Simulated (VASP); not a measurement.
# BaReO3 (Pm-3m) in VASP: notebook, part 2 of 2

VASP 6.6.1. Earlier steps stand in the parts before.

## Step 4: Single point, PBEsol

Contents of INCAR:

```
SYSTEM = BaReO3
PREC     = Accurate       ! precision mode
ENCUT    = 520            ! plane-wave cutoff, eV
EDIFF    = 1E-6           ! SCF threshold, eV
ISMEAR   = -1             ! smearing method
SIGMA    = 0.1            ! smearing width, eV
LREAL    = .FALSE.        ! projectors in reciprocal space
LASPH    = .TRUE.         ! aspherical terms in the spheres
NELM     = 80             ! most SCF steps
ALGO     = Normal         ! electronic algorithm
ISIF     = 2              ! what is computed and relaxed
LWAVE    = .FALSE.        ! write WAVECAR
LCHARG   = .FALSE.        ! write CHGCAR
GGA      = PS             ! functional
NBANDS   = 26             ! bands
```

Contents of KPOINTS:

```
Automatic mesh
0
G
  5 5 5
  0 0 0
```

Contents of POSCAR:

```
BaReO3
1.0
    3.9944527171      0.0000000000      0.0000000000
    0.0000000000      3.9944527171      0.0000000000
    0.0000000000      0.0000000000      3.9944527171
Ba Re O
1 1 3
Direct
    0.0000000000      0.0000000000      0.0000000000
    0.5000000000      0.5000000000      0.5000000000
    0.5000000000      0.5000000000      0.0000000000
    0.0000000000      0.5000000000      0.5000000000
    0.5000000000      0.0000000000      0.5000000000
```

Potentials or basis: VASP PAW PBE potentials, release 64 (Ba_sv, Re, O).

Started as:

```
> cat potpaw_PBE.64/Ba_sv/POTCAR potpaw_PBE.64/Re/POTCAR potpaw_PBE.64/O/POTCAR > POTCAR
> mpirun -np 1 vasp_std > vasp.out
```

OUTCAR:

```text
SYSTEM = BaReO3
   PREC = Accurate
   ENCUT = 520
   EDIFF = 1E-6
   ISMEAR = -1
   LREAL = .FALSE.
   LASPH = .TRUE.
   NELM = 80
   ISIF = 2
   GGA = PS

 ion  position               nearest neighbor table
   1  0.000  0.000  0.000-   3 2.82   4 2.82   5 2.82   4 2.82   5 2.82   3 2.82   4 2.82   4 2.82
                             3 2.82   5 2.82   5 2.82   3 2.82   2 3.46   2 3.46   2 3.46   2 3.46
   2  0.500  0.500  0.500-   3 2.00   4 2.00   5 2.00   3 2.00   5 2.00   4 2.00   1 3.46   1 3.46
                             1 3.46   1 3.46   1 3.46   1 3.46   1 3.46   1 3.46
   3  0.500  0.500  0.000-   2 2.00   2 2.00   1 2.82   1 2.82   1 2.82   1 2.82
   4  0.000  0.500  0.500-   2 2.00   2 2.00   1 2.82   1 2.82   1 2.82   1 2.82
   5  0.500  0.000  0.500-   2 2.00   2 2.00   1 2.82   1 2.82   1 2.82   1 2.82

  LATTYP: Found a simple cubic cell.
 ALAT       =     3.9944527171

  Lattice vectors:

 A1 = (   3.9944527171,   0.0000000000,   0.0000000000)
 A2 = (   0.0000000000,   3.9944527171,   0.0000000000)
 A3 = (   0.0000000000,   0.0000000000,   3.9944527171)

Analysis of symmetry for initial positions (statically):
=====================================================================
 Subroutine PRICEL returns:
 Original cell was already a primitive cell.

 Routine SETGRP: Setting up the symmetry group for a
 simple cubic supercell.

 Subroutine GETGRP returns: Found 48 space group operations
 (whereof 48 operations were pure point group operations)
 out of a pool of 48 trial point group operations.

The static configuration has the point symmetry O_h .

Analysis of symmetry for dynamics (positions and initial velocities):
=====================================================================
 Subroutine PRICEL returns:
 Original cell was already a primitive cell.

 Routine SETGRP: Setting up the symmetry group for a
 simple cubic supercell.

[... 113 lines left out ...]
   IMIX   =      4    mixing-type and parameters
     AMIX     =   0.40;   BMIX     =  1.00
     AMIX_MAG =   1.60;   BMIX_MAG =  1.00
  volume/ion in A,a.u.               =      12.75        86.02
  Fermi-wavevector in a.u.,A,eV,Ry     =   1.340624  2.533411 24.453369  1.797272
  Thomas-Fermi vector in A             =   2.468922
   LORBIT       =      0    0 simple, 1 ext, 2 COOP (PROOUT), +10 PAW based schemes
   GGA     = PS    functional components
   LHFCALC =     F    Hartree Fock is set to
   AEXX    =    0.0000 exact exchange contribution
   IVDW    =     0    specifies the selected vdW correction
   LEPSILON=     F    determine dielectric tensor
   LRPA    =     F    only Hartree local field effects (RPA)
 non-spin polarized calculation
  energy-cutoff  :      520.00
  volume of cell :       63.73
 maximum number of plane-waves:      1743
 NGX is ok and might be reduce to    30
   NGX = 15   NGY = 15   NGZ = 15

 number of electron      34.9999981 magnetization

 Free energy of the ion-electron system (eV)
  ---------------------------------------------------
  ext. energy  EPLUGINS =         0.00000000
  ---------------------------------------------------
  free energy    TOTEN  =       -41.34774854 eV

  energy without entropy =      -41.21549464  energy(sigma->0) =      -41.28162159

 E-fermi :   6.5148     XC(G=0): -11.8741

 val. band max:        6.4679973101   @ k =   0.4000   0.2000   0.0000
 cond. band min:       6.5205979284   @ k =   0.4000   0.4000   0.0000
 fundamental gap:      0.0526006183
 Fermi energy:         6.5147569753

 k-point     1 :       0.0000    0.0000    0.0000
  band No.  band energies     occupation
      1     -21.4905      2.00000
      2     -14.3265      2.00000
      3     -13.6581      2.00000
      4     -13.6581      2.00000
      5      -6.6899      2.00000
      6      -6.6899      2.00000
[... 279 lines left out ...]
     25      13.0845      0.00000
     26      13.0962      0.00000

------------------------ aborting loop because EDIFF is reached ----------------------------------------

  FORCE on cell =-STRESS in cart. coord.  units (eV):
  Direction    XX          YY          ZZ          XY          YZ          ZX
  --------------------------------------------------------------------------------------
  -------------------------------------------------------------------------------------
  Total        1.6158237      1.6158237      1.6158237     -0.0000000     -0.0000000      0.0000000
  in kB       40.6193237     40.6193237     40.6193237     -0.0000000     -0.0000000      0.0000000
  external PRESSURE =      40.6193237 kB  Pullay stress =       0.0000000 kB

 VOLUME and BASIS-vectors are now :
 -----------------------------------------------------------------------------
  energy-cutoff  :      520.00
  volume of cell :       63.73
      direct lattice vectors                 reciprocal lattice vectors
     3.994452717  0.000000000  0.000000000     0.250347187  0.000000000  0.000000000
     0.000000000  3.994452717  0.000000000     0.000000000  0.250347187  0.000000000
     0.000000000  0.000000000  3.994452717     0.000000000  0.000000000  0.250347187

 POSITION                                       TOTAL-FORCE (eV/Angst)
 -----------------------------------------------------------------------------------
      0.00000      0.00000      0.00000         0.000000      0.000000      0.000000
      1.99723      1.99723      1.99723         0.000000      0.000000      0.000000
      1.99723      1.99723      0.00000         0.000000      0.000000      0.000000
      0.00000      1.99723      1.99723         0.000000      0.000000      0.000000
      1.99723      0.00000      1.99723         0.000000      0.000000      0.000000
 -----------------------------------------------------------------------------------
    total drift:                                0.000000      0.000000     -0.000000

  FREE ENERGIE OF THE ION-ELECTRON SYSTEM (eV)
  ---------------------------------------------------
  free  energy   TOTEN  =       -41.3477485441 eV

  energy  without entropy=      -41.2154946439  energy(sigma->0) =      -41.28162159
```

OSZICAR:

```text
N       E                     dE             d eps       ncg     rms          rms(c)
DAV:   1     0.189836661825E+03    0.18984E+03   -0.17948E+04   800   0.143E+03
DAV:   2    -0.351353127000E+02   -0.22497E+03   -0.21414E+03   874   0.409E+02
DAV:   3    -0.471337985769E+02   -0.11998E+02   -0.11849E+02   888   0.102E+02
DAV:   4    -0.473691950044E+02   -0.23540E+00   -0.23384E+00   824   0.871E+00
DAV:   5    -0.473789740104E+02   -0.97790E-02   -0.97594E-02   752   0.146E+00    0.503E+01
DAV:   6    -0.416691807588E+02    0.57098E+01   -0.23942E+01   840   0.653E+01    0.157E+01
DAV:   7    -0.414252870335E+02    0.24389E+00   -0.22447E+00   872   0.203E+01    0.127E+01
DAV:   8    -0.413555196025E+02    0.69767E-01   -0.22021E-01   896   0.895E+00    0.143E+00
DAV:   9    -0.413481926078E+02    0.73270E-02   -0.23063E-02   892   0.201E+00    0.382E-01
DAV:  10    -0.461652784665E+02   -0.48171E+01   -0.46830E+01   880   0.963E-01    0.196E+00
DAV:  11    -0.413478079482E+02    0.48175E+01   -0.77507E+01   798   0.355E+00    0.871E-02
DAV:  12    -0.413477403333E+02    0.67615E-04   -0.20170E-04   768   0.232E-01    0.456E-02
DAV:  13    -0.413477481916E+02   -0.78583E-05   -0.44320E-05   904   0.569E-02    0.123E-02
DAV:  14    -0.413477485441E+02   -0.35247E-06   -0.42071E-06   708   0.198E-02
   1 F= -.41347749E+02 E0= -.41281622E+02  d E =-.132254E+00
```

It took 44 s on 1 thread of AMD EPYC 7R13, shared host; peak memory 0.15 GiB.

Results:

```
Free energy : -41.3477 eV
Pressure    : 4.1 GPa
```

Caveat: the PAW data sets were made with another functional, which shifts forces and pressure a little; spin-orbit coupling is left out, which moves the levels of the heavy elements; an odd number of electrons without spin polarisation forces a metal; a magnetic or distorted state may lie lower.
